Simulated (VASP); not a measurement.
Computed with revPBE GGA, VASP's PBE PAW potentials (set 64) (plane waves; VASP).

VASP input:

File POSCAR:
```
AlB2
1
    1.5093297419    -2.6142353289     0.0000000000
    1.5093297419     2.6142353289    -0.0000000000
    0.0000000000     0.0000000000     3.3083255691
Al B
1 2
Direct
  1.0000000000   0.0000000000   0.0000000000
  0.3333330000   0.6666670000   0.5000000000
  0.6666670000   0.3333330000   0.5000000000
```

### INCAR
```
SYSTEM = AlB2
PREC = Accurate
ENCUT = 520
EDIFF = 1E-7
NELM = 100
ALGO = Normal
LREAL = .FALSE.
LASPH = .TRUE.
ISMEAR = -5
GGA = RE
LWAVE = .FALSE.
LCHARG = .TRUE.
LORBIT = 11
NEDOS = 601
ISIF = 2
LEFG = .TRUE.
```

KPOINTS:
```
Automatic mesh
0
Gamma
13 13 10
0 0 0
```

POTCAR, in this order: Al B (PBE.64 set). Program: vasp_std.

The resulting files:

**OSZICAR**
```
       N       E                     dE             d eps       ncg     rms          rms(c)
DAV:   1     0.638372380598E+01    0.63837E+01   -0.38729E+03  2168   0.871E+02
DAV:   2    -0.177348009612E+02   -0.24119E+02   -0.23313E+02  2816   0.121E+02
DAV:   3    -0.180714250739E+02   -0.33662E+00   -0.33046E+00  2720   0.170E+01
DAV:   4    -0.180721683812E+02   -0.74331E-03   -0.81163E-03  3088   0.718E-01
DAV:   5    -0.180721694966E+02   -0.11154E-05   -0.11194E-05  2888   0.182E-02    0.559E+00
DAV:   6    -0.167894481805E+02    0.12827E+01   -0.28150E+00  2248   0.973E+00    0.264E+00
DAV:   7    -0.166059837563E+02    0.18346E+00   -0.94079E-01  2656   0.564E+00    0.896E-01
DAV:   8    -0.166036992904E+02    0.22845E-02   -0.14394E-02  2216   0.133E+00    0.204E-01
DAV:   9    -0.166036751176E+02    0.24173E-04   -0.12430E-03  2848   0.227E-01    0.782E-02
DAV:  10    -0.166036633064E+02    0.11811E-04   -0.28166E-05  2680   0.490E-02    0.227E-02
DAV:  11    -0.166036602540E+02    0.30524E-05   -0.23544E-06  2848   0.143E-02    0.525E-03
DAV:  12    -0.166036598386E+02    0.41532E-06   -0.38611E-08  2056   0.181E-03    0.175E-03
DAV:  13    -0.166036597800E+02    0.58643E-07   -0.49816E-09  1520   0.794E-04
   1 F= -.16603660E+02 E0= -.16603660E+02  d E =0.000000E+00
```

OUTCAR:
```
------------------------ aborting loop because EDIFF is reached ----------------------------------------
  FORCE on cell =-STRESS in cart. coord.  units (eV):
  Direction    XX          YY          ZZ          XY          YZ          ZX
  --------------------------------------------------------------------------------------
  Total        0.0774709      0.0774709     -0.2300639      0.0000000      0.0000000     -0.0000000
  in kB        4.7542518      4.7542501    -14.1186095      0.0000000      0.0000000     -0.0000000
  external PRESSURE =      -1.5367025 kB  Pullay stress =       0.0000000 kB
  volume of cell :       26.11
      direct lattice vectors                 reciprocal lattice vectors
     1.509329742 -2.614235329  0.000000000     0.331272873 -0.191260517  0.000000000
     1.509329742  2.614235329  0.000000000     0.331272873  0.191260517  0.000000000
     0.000000000  0.000000000  3.308325569     0.000000000  0.000000000  0.302267712
 POSITION                                       TOTAL-FORCE (eV/Angst)
 -----------------------------------------------------------------------------------
      0.00000      0.00000      0.00000        -0.000000      0.000000      0.000000
      1.50933      0.87141      1.65416         0.000000      0.000000      0.000000
      1.50933     -0.87141      1.65416        -0.000000     -0.000000      0.000000
 -----------------------------------------------------------------------------------
    total drift:                                0.000000     -0.000000      0.000000
  FREE ENERGIE OF THE ION-ELECTRON SYSTEM (eV)
  ---------------------------------------------------
  free  energy   TOTEN  =       -16.6036597800 eV

  energy  without entropy=      -16.6036597800  energy(sigma->0) =      -16.60365978

 total charge

# of ion       s       p       d       tot
------------------------------------------
    1        0.356   0.340   0.000   0.697
    2        0.675   1.321   0.000   1.996
    3        0.675   1.321   0.000   1.996
--------------------------------------------------
tot          1.706   2.983   0.000   4.689

 Electric field gradients after diagonalization (V/A^2)
 (convention: |V_zz| > |V_xx| > |V_yy|)
----------------------------------------------------------------------
 ion       V_xx      V_yy      V_zz     asymmetry (V_yy - V_xx)/ V_zz
----------------------------------------------------------------------
   1      -0.248    -0.248     0.495       0.000
   2      -6.140    -6.140    12.279       0.000
   3      -6.140    -6.140    12.279       0.000
```
(Selected blocks of OUTCAR.)

For a metal the tetrahedron method with Blöchl corrections gives inexact stress and forces.

The compound is AlB2 in the AlB2 type structure. It was relaxed first. The electron count is odd and the run is not spin-polarised, which forces a metal.
